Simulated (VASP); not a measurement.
These are PBE GGA, VASP's PBE PAW potentials (set 64) (plane waves; VASP 6.6.1) values and carry that method's errors.

VASP ran on this input.

**POSCAR**
```
Ni(210) slab
1
    4.3061375742     0.0000000000     0.0000000000
    2.8707583828     3.2096057351     0.0000000000
    0.0000000000     0.0000000000    29.1341390642
Ni
18
Direct
  0.4500000000   0.4500000000   0.2706260000
  0.7500000000   0.7500000000   0.2976110000
  0.0500000000   0.0500000000   0.3245960000
  0.3500000000   0.3500000000   0.3515820000
  0.6500000000   0.6500000000   0.3785670000
  0.9500000000   0.9500000000   0.4055520000
  0.2500000000   0.2500000000   0.4325370000
  0.5500000000   0.5500000000   0.4595220000
  0.8500000000   0.8500000000   0.4865070000
  0.1500000000   0.1500000000   0.5134930000
  0.4500000000   0.4500000000   0.5404780000
  0.7500000000   0.7500000000   0.5674630000
  0.0500000000   0.0500000000   0.5944480000
  0.3500000000   0.3500000000   0.6214330000
  0.6500000000   0.6500000000   0.6484180000
  0.9500000000   0.9500000000   0.6754040000
  0.2500000000   0.2500000000   0.7023890000
  0.5500000000   0.5500000000   0.7293740000
```

INCAR:
```
# general
SYSTEM   =  Ni(210) slab
PREC     =  Normal
ENCUT    =  400
LREAL    =  Auto
LASPH    =  .TRUE.

# electronic loop
EDIFF    =  1E-6
NELM     =  100
NELMIN   =  4
ALGO     =  Normal
LMAXMIX  =  4

# smearing
ISMEAR   =  1
SIGMA    =  0.1

# functional
GGA      =  PE

# spin
ISPIN    =  2
MAGMOM   =  18*0.8

# output
LWAVE    =  .FALSE.
LCHARG   =  .FALSE.
LORBIT   =  11
LVHAR    =  .TRUE.

# other
LDIPOL   =  .TRUE.
IDIPOL   =  3
DIPOL    =  0.5 0.5 0.5
```

KPOINTS:
```
Automatic
0
Gamma
9 9 1
0 0 0
```

POTCAR, in this order: Ni (PBE.64 set). Program: vasp_std. Read from the step before: WAVECAR.

Output of the run:

File OUTCAR:
```
 ion  position               nearest neighbor table
   1  0.450  0.450  0.271-   3 2.49   3 2.49   2 2.49   2 2.49   2 2.49   4 2.49
   2  0.750  0.750  0.298-   3 2.49   3 2.49   1 2.49   1 2.49   3 2.49   1 2.49   4 2.49   4 2.49
                             5 2.49
   3  0.050  0.050  0.325-   1 2.49   1 2.49   2 2.49   2 2.49   2 2.49   4 2.49   4 2.49   4 2.49
                             5 2.49   5 2.49   6 2.49
   4  0.350  0.350  0.352-   7 2.49   6 2.49   6 2.49   5 2.49   5 2.49   5 2.49   3 2.49   3 2.49
                             3 2.49   2 2.49   2 2.49   1 2.49
   5  0.650  0.650  0.379-   8 2.49   7 2.49   7 2.49   4 2.49   4 2.49   6 2.49   6 2.49   4 2.49
                             6 2.49   3 2.49   3 2.49   2 2.49
   6  0.950  0.950  0.406-   9 2.49   8 2.49   4 2.49   8 2.49   4 2.49   7 2.49   5 2.49   7 2.49
                             5 2.49   5 2.49   7 2.49   3 2.49
   7  0.250  0.250  0.433-   4 2.49   9 2.49   5 2.49   9 2.49   5 2.49   8 2.49   8 2.49   6 2.49
                             6 2.49   8 2.49   6 2.49  10 2.49
   8  0.550  0.550  0.460-   5 2.49   6 2.49   6 2.49   7 2.49   7 2.49   9 2.49   9 2.49   7 2.49
                             9 2.49  10 2.49  10 2.49  11 2.49
   9  0.850  0.850  0.487-   6 2.49   7 2.49   7 2.49   8 2.49   8 2.49   8 2.49  10 2.49  10 2.49
                            10 2.49  11 2.49  11 2.49  12 2.49
  10  0.150  0.150  0.513-  13 2.49  12 2.49  12 2.49  11 2.49  11 2.49  11 2.49   9 2.49   9 2.49
                             9 2.49   8 2.49   8 2.49   7 2.49
  11  0.450  0.450  0.540-  14 2.49  13 2.49  13 2.49  12 2.49  10 2.49  12 2.49  10 2.49  10 2.49
                            12 2.49   9 2.49   9 2.49   8 2.49
  12  0.750  0.750  0.567-  15 2.49  14 2.49  10 2.49  14 2.49  10 2.49  13 2.49  13 2.49  11 2.49
                            11 2.49  13 2.49  11 2.49   9 2.49
  13  0.050  0.050  0.594-  10 2.49  11 2.49  15 2.49  11 2.49  15 2.49  12 2.49  12 2.49  14 2.49
                            14 2.49  12 2.49  14 2.49  16 2.49
  14  0.350  0.350  0.621-  11 2.49  12 2.49  12 2.49  15 2.49  15 2.49  13 2.49  13 2.49  15 2.49
                            13 2.49  16 2.49  16 2.49  17 2.49
  15  0.650  0.650  0.648-  12 2.49  13 2.49  13 2.49  14 2.49  14 2.49  14 2.49  16 2.49  16 2.49
                            16 2.49  17 2.49  17 2.49  18 2.49
  16  0.950  0.950  0.675-  18 2.49  18 2.49  17 2.49  17 2.49  17 2.49  15 2.49  15 2.49  15 2.49
                            14 2.49  14 2.49  13 2.49
  17  0.250  0.250  0.702-  16 2.49  16 2.49  18 2.49  18 2.49  16 2.49  18 2.49  15 2.49  15 2.49
                            14 2.49
  18  0.550  0.550  0.729-  16 2.49  16 2.49  17 2.49  17 2.49  17 2.49  15 2.49
  LATTYP: Found a base centered orthorhombic cell.
 ALAT       =     3.5159468707
 B/A-ratio  =     2.2360678430
 C/A-ratio  =     8.2862853551
 Subroutine PRICEL returns:
...
```

**OSZICAR**
```
       N       E                     dE             d eps       ncg     rms          rms(c)
DAV:   1    -0.942441443054E+02   -0.94244E+02   -0.13617E-02 17857   0.125E+00    0.163E+00
DAV:   2    -0.972878568235E+02   -0.30437E+01   -0.56809E+00 13676   0.295E+01    0.333E+01
DAV:   3    -0.942555431205E+02    0.30323E+01   -0.32935E+00 13062   0.235E+01    0.476E+00
DAV:   4    -0.942319513952E+02    0.23592E-01   -0.11786E-01 14103   0.488E+00    0.448E-01
DAV:   5    -0.942413127519E+02   -0.93614E-02   -0.27867E-02 12754   0.214E+00    0.119E+00
DAV:   6    -0.942373840545E+02    0.39287E-02   -0.14453E-02 12199   0.196E+00    0.265E-01
DAV:   7    -0.942375714819E+02   -0.18743E-03   -0.18609E-03 13508   0.453E-01    0.250E-01
DAV:   8    -0.942374389306E+02    0.13255E-03   -0.75976E-04 11973   0.432E-01    0.124E-01
DAV:   9    -0.942374682276E+02   -0.29297E-04   -0.21721E-04 12480   0.242E-01    0.119E-01
DAV:  10    -0.942374383753E+02    0.29852E-04   -0.11987E-04 12032   0.186E-01    0.486E-02
DAV:  11    -0.942374646062E+02   -0.26231E-04   -0.52037E-05 12381   0.117E-01    0.697E-02
DAV:  12    -0.942374601221E+02    0.44841E-05   -0.29574E-05 12135   0.977E-02    0.413E-02
DAV:  13    -0.942374710591E+02   -0.10937E-04   -0.75035E-06 11869   0.372E-02    0.370E-02
DAV:  14    -0.942374743621E+02   -0.33029E-05   -0.56267E-06 11595   0.399E-02    0.279E-02
DAV:  15    -0.942374861034E+02   -0.11741E-04   -0.35790E-06  7549   0.259E-02    0.109E-02
DAV:  16    -0.942374910822E+02   -0.49788E-05   -0.16807E-06  7554   0.224E-02    0.128E-02
DAV:  17    -0.942374968636E+02   -0.57814E-05   -0.12590E-06  7224   0.172E-02    0.293E-03
DAV:  18    -0.942375023962E+02   -0.55326E-05   -0.30612E-07  7292   0.413E-03    0.168E-03
DAV:  19    -0.942375060674E+02   -0.36712E-05   -0.16426E-07  7129   0.196E-03    0.177E-03
DAV:  20    -0.942375095340E+02   -0.34667E-05   -0.56024E-08  7192   0.114E-03    0.152E-03
DAV:  21    -0.942375107930E+02   -0.12590E-05   -0.29018E-08  7048   0.138E-03    0.108E-03
DAV:  22    -0.942375109519E+02   -0.15882E-06   -0.17450E-08  7014   0.932E-04
   1 F= -.94237511E+02 E0= -.94238348E+02  d E =0.251107E-02  mag=    11.9858
```

OUTCAR:
```
------------------------ aborting loop because EDIFF is reached ----------------------------------------
  FORCE on cell =-STRESS in cart. coord.  units (eV):
  Direction    XX          YY          ZZ          XY          YZ          ZX
  --------------------------------------------------------------------------------------
  Total       -5.2707871     -5.7650544     -3.5232308      0.2763033      0.0369864      0.0827275
  in kB      -20.9722138    -22.9388802    -14.0187696      1.0993977      0.1471671      0.3291690
  external PRESSURE =     -19.3099545 kB  Pullay stress =       0.0000000 kB
  volume of cell :      402.66
      direct lattice vectors                 reciprocal lattice vectors
     4.306137574  0.000000000  0.000000000     0.232226672 -0.207709832  0.000000000
     2.870758383  3.209605735  0.000000000     0.000000000  0.311564747  0.000000000
     0.000000000  0.000000000 29.134139064     0.000000000  0.000000000  0.034323994
 POSITION                                       TOTAL-FORCE (eV/Angst)
 -----------------------------------------------------------------------------------
      3.22960      1.44432      7.88446        -0.043907     -0.019636      0.792457
      5.38267      2.40720      8.67064         0.048563      0.021718     -0.025872
      0.35884      0.16048      9.45683         0.027674      0.012376     -0.532751
      2.51191      1.12336     10.24304        -0.007090     -0.003171     -0.298910
      4.66498      2.08624     11.02922        -0.031377     -0.014032     -0.008510
      6.81805      3.04913     11.81541        -0.009799     -0.004382      0.009063
      1.79422      0.80240     12.60159         0.023899      0.010688     -0.046023
      3.94729      1.76528     13.38778         0.019259      0.008613      0.021634
      6.10036      2.72816     14.17396         0.010440      0.004669     -0.001347
      1.07653      0.48144     14.96018        -0.010440     -0.004669      0.001347
      3.22960      1.44432     15.74636        -0.019259     -0.008613     -0.021634
      5.38267      2.40720     16.53255        -0.023899     -0.010688      0.046023
      0.35884      0.16048     17.31873         0.009799      0.004382     -0.009063
      2.51191      1.12336     18.10492         0.031377      0.014032      0.008510
      4.66498      2.08624     18.89110         0.007090      0.003171      0.298910
      6.81805      3.04913     19.67731        -0.027674     -0.012376      0.532751
      1.79422      0.80240     20.46350        -0.048563     -0.021718      0.025872
      3.94729      1.76528     21.24968         0.043907      0.019636     -0.792457
 -----------------------------------------------------------------------------------
    total drift:                                0.000000      0.000000     -0.000000
  FREE ENERGIE OF THE ION-ELECTRON SYSTEM (eV)
  ---------------------------------------------------
  free  energy   TOTEN  =       -94.2375109519 eV

  energy  without entropy=      -94.2400220230  energy(sigma->0) =      -94.23834798

 total charge

# of ion       s       p       d       tot
------------------------------------------
    1        0.451   0.243   8.331   9.025
    2        0.481   0.389   8.298   9.168
    3        0.490   0.465   8.303   9.259
    4        0.497   0.497   8.309   9.303
    5        0.499   0.496   8.312   9.307
    6        0.498   0.500   8.309   9.307
    7        0.499   0.500   8.312   9.310
    8        0.499   0.499   8.311   9.309
    9        0.499   0.500   8.311   9.310
   10        0.499   0.500   8.311   9.310
   11        0.499   0.499   8.311   9.309
   12        0.499   0.500   8.312   9.310
   13        0.498   0.500   8.309   9.307
   14        0.499   0.496   8.312   9.307
   15        0.497   0.497   8.309   9.303
   16        0.490   0.465   8.303   9.259
   17        0.481   0.389   8.298   9.168
   18        0.451   0.243   8.331   9.025
--------------------------------------------------
tot          8.827   8.178 149.592 166.597

 magnetization (x)

# of ion       s       p       d       tot
------------------------------------------
    1        0.001  -0.009   0.812   0.804
    2       -0.007  -0.022   0.742   0.713
    3       -0.008  -0.023   0.681   0.650
    4       -0.007  -0.025   0.687   0.656
    5       -0.006  -0.025   0.694   0.663
    6       -0.006  -0.026   0.702   0.669
    7       -0.007  -0.025   0.676   0.644
    8       -0.006  -0.025   0.687   0.656
    9       -0.006  -0.025   0.673   0.643
   10       -0.006  -0.025   0.673   0.643
   11       -0.006  -0.025   0.687   0.656
   12       -0.007  -0.025   0.676   0.644
   13       -0.006  -0.026   0.702   0.669
   14       -0.006  -0.025   0.694   0.663
   15       -0.007  -0.025   0.687   0.656
   16       -0.008  -0.023   0.681   0.650
   17       -0.007  -0.022   0.742   0.713
   18        0.001  -0.009   0.812   0.804
--------------------------------------------------
tot         -0.102  -0.412  12.710  12.195
```
(Selected blocks of OUTCAR.)

This is a static run: the electronic loop converged, but the atoms were held at their unrelaxed positions, so forces of up to 0.79 eV/Å remain at the surfaces.

The cell is a thin slab with vacuum, built from Ni (fcc): (210) face.
